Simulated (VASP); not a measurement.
# YSi (Cmcm) in VASP: single point with r2SCAN

Aim: the single point of YSi with r2SCAN.

All numbers are computed with VASP 6.6.1; they aren't measurements. Logs are shortened: lines on timing, memory, paths and dates and some standing lists are left out, and cuts for length are marked.

## 1. The cell of the first run

It takes space group Cmcm (No. 63, orthorhombic). Conventional cell: a = 4.201 Å, b = 10.605 Å, c = 3.977 Å, α = 90.00°, β = 90.00°, γ = 90.00°. Within 4.0 Å of Y (site symmetry m2m) lie 7 Si at 2.95 to 3.15 Å and 8 Y at 3.54 to 3.98 Å. Within 3.5 Å of Si (site symmetry m2m) lie 2 Si at 2.66 Å and 7 Y at 2.95 to 3.15 Å.

## 2. Single point, r2SCAN

Contents of POSCAR:

```
YSi
1.0
    4.2008250000      0.0000000000      0.0000000000
    2.1004130000     -5.3022970000      0.0000000000
    0.0000000000      0.0000000000     -3.9772110000
Y Si
2 2
Direct
    0.1380000000      0.7240000000      0.7500000000
    0.8620000000      0.2760000000      0.2500000000
    0.4170000000      0.1660000000      0.7500000000
    0.5830000000      0.8340000000      0.2500000000
```

Contents of INCAR.step1:

```
SYSTEM = YSi
  PREC = Accurate
  ENCUT = 520
  ISMEAR = -1
  SIGMA = 0.1
  LREAL = .False.
  LASPH = .True.
  NELM = 80
  NBANDS = 23
  GGA = PE
  ALGO = Normal
  EDIFF = 1E-4
  LWAVE = .True.
  LCHARG = .False.
```

Contents of INCAR.step2:

```
SYSTEM = YSi
  PREC = Accurate
  ENCUT = 520
  EDIFF = 1E-6
  ISMEAR = -1
  SIGMA = 0.1
  LREAL = .False.
  LASPH = .True.
  NELM = 80
  ALGO = Normal
  ISIF = 2
  LWAVE = .False.
  LCHARG = .True.
  METAGGA = R2SCAN
  LMIXTAU = .True.
  LELF = .True.
  LVHAR = .True.
  NBANDS = 23
  ISTART = 1
```

Contents of KPOINTS:

```
Automatic mesh
0
Gamma
  9 9 9
  0 0 0
```

Potentials or basis: VASP PAW PBE potentials, release 64 (Y_sv, Si).

Command:

```console
$ cat potpaw_PBE.64/Y_sv/POTCAR potpaw_PBE.64/Si/POTCAR > POTCAR
$ cp INCAR.step1 INCAR
$ mpirun -np 1 vasp_std > vasp.out
$ cp INCAR.step2 INCAR
$ mpirun -np 1 vasp_std > vasp.out
```

OUTCAR:

```text
SYSTEM = YSi
   PREC = Accurate
   ENCUT = 520
   EDIFF = 1E-6
   ISMEAR = -1
   LREAL = .False.
   LASPH = .True.
   NELM = 80
   ISIF = 2
   METAGGA = R2SCAN
   ISTART = 1

 ion  position               nearest neighbor table
   1  0.138  0.724  0.750-   4 2.95   4 2.95   4 2.95   4 2.95   3 2.96   3 3.15   3 3.15   2 3.54
                             2 3.54   2 3.74   2 3.74   2 3.74   2 3.74
   2  0.862  0.276  0.250-   3 2.95   3 2.95   3 2.95   3 2.95   4 2.96   4 3.15   4 3.15   1 3.54
                             1 3.54   1 3.74   1 3.74   1 3.74   1 3.74
   3  0.417  0.166  0.750-   4 2.66   4 2.66   2 2.95   2 2.95   2 2.95   2 2.95   1 2.96   1 3.15
                             1 3.15
   4  0.583  0.834  0.250-   3 2.66   3 2.66   1 2.95   1 2.95   1 2.95   1 2.95   2 2.96   2 3.15
                             2 3.15

  LATTYP: Found a base centered orthorhombic cell.
 ALAT       =     4.2008250000
 B/A-ratio  =     2.5244074676
 C/A-ratio  =     0.9467690275

  Lattice vectors:

 A1 = (   2.1004120000,   5.3022970000,   0.0000000000)
 A2 = (   2.1004130000,  -5.3022970000,   0.0000000000)
 A3 = (   0.0000000000,   0.0000000000,  -3.9772110000)

Analysis of symmetry for initial positions (statically):
=====================================================================
 Subroutine PRICEL returns:
 Original cell was already a primitive cell.

 Routine SETGRP: Setting up the symmetry group for a
 base centered orthorhombic supercell.

 Subroutine GETGRP returns: Found  8 space group operations
 (whereof  4 operations were pure point group operations)
 out of a pool of  8 trial point group operations.

The static configuration has the point symmetry C_2h.
 The point group associated with its full space group is D_2h.

Analysis of symmetry for dynamics (positions and initial velocities):
=====================================================================
 Subroutine PRICEL returns:
 Original cell was already a primitive cell.

 Routine SETGRP: Setting up the symmetry group for a
 base centered orthorhombic supercell.

 Subroutine GETGRP returns: Found  8 space group operations
 (whereof  4 operations were pure point group operations)
 out of a pool of  8 trial point group operations.

The dynamic configuration has the point symmetry C_2h.
 The point group associated with its full space group is D_2h.

 Subroutine INISYM returns: Found  8 space group operations
 (whereof  4 operations are pure point group operations),
 and found     1 'primitive' translations
[... 91 lines left out ...]
   ISTART =      1    job   : 0-new  1-cont  2-samecut
   ICHARG =      0    charge: 1-file 2-atom 10-const
   ISPIN  =      1    spin polarized calculation?
   LNONCOLLINEAR =      F non collinear calculations
   LSORBIT =      F    spin-orbit coupling
   LASPH  =      T    aspherical Exc in radial PAW
   ENCUT  =  520.0 eV  38.22 Ry    6.18 a.u.   7.81 10.60  7.39*2*pi/ulx,y,z
   NELM   =     80;   NELMIN=  2; NELMDL=  0     # of ELM steps
   EDIFF  = 0.1E-05   stopping-criterion for ELM
   LREAL  =      F    real-space projection
   EDIFFG = 0.1E-04   stopping-criterion for IOM
   NSW    =      0    number of steps for IOM
   IBRION =     -1    ionic relax: 0-MD 1-quasi-New 2-CG
   NFREE  =      0    steps in history (QN), initial steepest desc. (CG)
   ISIF   =      2    stress and relaxation
   ISYM   =      2    0-nonsym 1-usesym 2-fastsym
   POTIM  = 0.5000    time-step for ionic-motion
   TEBEG  =    0.0;   TEEND  =   0.0 temperature during run
   PSTRESS=    0.0 pullay stress
   NELECT =      30.0000    total number of electrons
   NUPDOWN=      -1.0000    fix difference up-down
   EMIN   =  10.00;   EMAX   =-10.00  energy-range for DOS
   EFERMI =   0.00;   METHOD = LEGACY
   ISMEAR =    -1;   SIGMA  =   0.10  broadening in eV -4-tet -1-fermi 0-gaus
   EFERMI_NEDOS =   21; number of points for ismear=-14 and -15
   IALGO  =     38    algorithm
   IMIX   =      4    mixing-type and parameters
     AMIX     =   0.40;   BMIX     =  1.00
     AMIX_MAG =   1.60;   BMIX_MAG =  1.00
  volume/ion in A,a.u.               =      22.15       149.46
  Fermi-wavevector in a.u.,A,eV,Ry     =   1.141098  2.156362 17.716200  1.302104
  Thomas-Fermi vector in A             =   2.277799
   LORBIT       =      0    0 simple, 1 ext, 2 COOP (PROOUT), +10 PAW based schemes
   METAGGA = R2SCAN    functional components
   LHFCALC =     F    Hartree Fock is set to
   AEXX    =    0.0000 exact exchange contribution
   IVDW    =     0    specifies the selected vdW correction
   LEPSILON=     F    determine dielectric tensor
   LRPA    =     F    only Hartree local field effects (RPA)
 non-spin polarized calculation
  energy-cutoff  :      520.00
  volume of cell :       88.59
 maximum number of plane-waves:      2402
   NGX = 15   NGY = 21   NGZ = 15

 number of electron      30.0000002 magnetization

 Free energy of the ion-electron system (eV)
  ---------------------------------------------------
  ext. energy  EPLUGINS =         0.00000000
  ---------------------------------------------------
  free energy    TOTEN  =       -61.69772553 eV

  energy without entropy =      -61.63330948  energy(sigma->0) =      -61.66551750

 E-fermi :   5.3916     XC(G=0): -10.8566

 val. band max:        5.3859375113   @ k =  -0.3333   0.2222   0.4444
 cond. band min:       5.3921561424   @ k =   0.4444   0.2222   0.1111
 fundamental gap:      0.0062186312
 Fermi energy:         5.3916461209

 k-point     1 :       0.0000    0.0000    0.0000
  band No.  band energies     occupation
      1     -38.4063      2.00000
      2     -38.3494      2.00000
      3     -17.9913      2.00000
      4     -17.7828      2.00000
      5     -17.7739      2.00000
      6     -17.7215      2.00000
[... 613 lines left out ...]
     22       9.1820      0.00000
     23       9.7551      0.00000

 [... further k-points ...]
[... 5 lines left out ...]
  --------------------------------------------------------------------------------------
  -------------------------------------------------------------------------------------
  Total        0.5430832     -0.5686615     -2.0375444      0.0000001      0.0000000      0.0000000
  in kB        9.8219936    -10.2845930    -36.8502454      0.0000010      0.0000000      0.0000000
  external PRESSURE =     -12.4376149 kB  Pullay stress =       0.0000000 kB

 VOLUME and BASIS-vectors are now :
 -----------------------------------------------------------------------------
  energy-cutoff  :      520.00
  volume of cell :       88.59
      direct lattice vectors                 reciprocal lattice vectors
     4.200825000  0.000000000  0.000000000     0.238048479  0.094298776  0.000000000
     2.100413000 -5.302297000  0.000000000     0.000000000 -0.188597508  0.000000000
     0.000000000  0.000000000 -3.977211000     0.000000000  0.000000000 -0.251432474

 POSITION                                       TOTAL-FORCE (eV/Angst)
 -----------------------------------------------------------------------------------
      2.10041     -3.83886     -2.98291        -0.000000      0.033484     -0.000000
      4.20083     -1.46343     -0.99430         0.000000     -0.033484      0.000000
      2.10041     -0.88018     -2.98291        -0.000000      0.620080      0.000000
      4.20083     -4.42212     -0.99430         0.000000     -0.620080     -0.000000
 -----------------------------------------------------------------------------------
    total drift:                                0.000000     -0.000000      0.000000

  FREE ENERGIE OF THE ION-ELECTRON SYSTEM (eV)
  ---------------------------------------------------
  free  energy   TOTEN  =       -61.6977255281 eV

  energy  without entropy=      -61.6333094752  energy(sigma->0) =      -61.66551750
```

OUTCAR.step1:

```text
SYSTEM = YSi
   PREC = Accurate
   ENCUT = 520
   ISMEAR = -1
   LREAL = .False.
   LASPH = .True.
   NELM = 80
[... 858 lines left out ...]
      4.20083     -1.46343     -0.99430         0.000000     -0.044000      0.000000
      2.10041     -0.88018     -2.98291        -0.000000      0.579641     -0.000000
      4.20083     -4.42212     -0.99430         0.000000     -0.579641      0.000000
 -----------------------------------------------------------------------------------
    total drift:                                0.000000     -0.000000      0.000000

  FREE ENERGIE OF THE ION-ELECTRON SYSTEM (eV)
  ---------------------------------------------------
  free  energy   TOTEN  =       -27.0991753424 eV

  energy  without entropy=      -27.0276618673  energy(sigma->0) =      -27.06341860
```

Wall time 20 min (1 thread of Intel Xeon 8481C, shared host); peak memory 0.38 GiB.

What came out:

```
Free energy            : -61.6977 eV
Pressure               : -1.2 GPa
Largest force          : 0.620 eV/Å
Band gap on the k mesh : zero (bands 15 and 16 overlap by 1.45 eV)
```

Forces in eV/Å, atoms in the order of the input:
```
Y    0.000  0.033  0.000
Y    0.000 -0.033  0.000
Si   0.000  0.620  0.000
Si   0.000 -0.620  0.000
```

Caveat: the PAW data sets were made with another functional, which shifts forces and pressure a little.
